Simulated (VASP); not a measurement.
# Excited state by fixed occupations for 11 assorted molecules

PBE, excited states by fixed occupations, VASP 6.6.1. Electron moved: highest filled to lowest empty level; Vacuum (Å): 12; k mesh: 1 × 1 × 1; ENCUT (eV): 650.

| System | SMILES | Vertical excitation (eV) | Triplet (eV) |
|---|---|---|---|
| WO₃ | [O]=[W](=[O])=[O] | 1.87 | 1.87 |
| SiH₂Cl₂ | Cl[SiH2]Cl | 6.48 | 6.42 |
| SiH₃Cl | [SiH3]Cl | 6.51 | 6.43 |
| AgCl | [Cl][Ag] | 3.01 | 2.91 |
| Cu₂ | [Cu][Cu] | 2.18 | 1.98 |
| GeSe | [Ge-]#[Se+] | 3.46 | 3.39 |
| KBr | [K][Br] | 4.29 | 4.27 |
| RbBr | [Br][Rb] | 4.29 | 4.27 |
| CsBr | [Br][Cs] | 4.44 | 4.42 |
| H₂Te | [TeH2] | 3.89 | 3.75 |
| CH₂IBr | BrCI | 4.05 | 3.87 |

Limits: The excited determinant mixes singlet and triplet.

## Input for AgCl

INCAR.step1:
```
ALGO = Normal
EDIFF = 1E-6
ENCUT = 650
GGA = PE
ISMEAR = 0
ISPIN = 2
ISYM = 0
LASPH = T
LCHARG = F
LMAXMIX = 4
LORBIT = 11
LREAL = F
LWAVE = T
MAGMOM = 2*0
NBANDS = 17
NELM = 200
NUPDOWN = 0
PREC = Accurate
SIGMA = 0.01
```

INCAR.step2:
```
ALGO = Damped
EDIFF = 1E-6
ENCUT = 650
FERDO = 8*1 1*0 1*1 10*0
FERWE = 9*1 11*0
GGA = PE
ISMEAR = -2
ISPIN = 2
ISTART = 1
ISYM = 0
LASPH = T
LCHARG = F
LDIAG = F
LMAXMIX = 4
LORBIT = 11
LREAL = F
LWAVE = F
MAGMOM = 2*0
NBANDS = 20
NELM = 300
PREC = Accurate
SIGMA = 0.01
TIME = 0.4
```

INCAR.step3, as INCAR.step2 but for:
```
- FERDO = 8*1 1*0 1*1 10*0
- FERWE = 9*1 11*0
+ FERDO = 8*1 12*0
+ FERWE = 10*1 10*0
```

KPOINTS:
```
k-points
0
Gamma
  1 1 1
```

POSCAR:
```
AgCl
1.0
   13.9460000000      0.0000000000      0.0000000000
    0.0000000000     12.9950000000      0.0000000000
    0.0000000000      0.0000000000     13.5780000000
Cl Ag
1 1
Direct
    0.5697598500      0.4732625900      0.5360141400
    0.4302401500      0.5267374100      0.4639858600
```

Commands (each step's output is kept before the next begins):
```
cat potpaw_PBE.64/Cl/POTCAR potpaw_PBE.64/Ag/POTCAR > POTCAR
cp INCAR.step1 INCAR
mpirun -np 4 vasp_gam > vasp.out
cp WAVECAR WAVECAR.0
cp INCAR.step2 INCAR
mpirun -np 4 vasp_gam > vasp.out
cp WAVECAR.0 WAVECAR
cp INCAR.step3 INCAR
mpirun -np 4 vasp_gam > vasp.out
```

Cost: 11 timed runs behind this (inputs of 2 to 5 atoms) took 3.8 to 13 min of wall time each (median 8.2 min), on 4 MPI ranks of various AMD EPYC and Intel Xeon processors. The hosts were shared with other jobs.
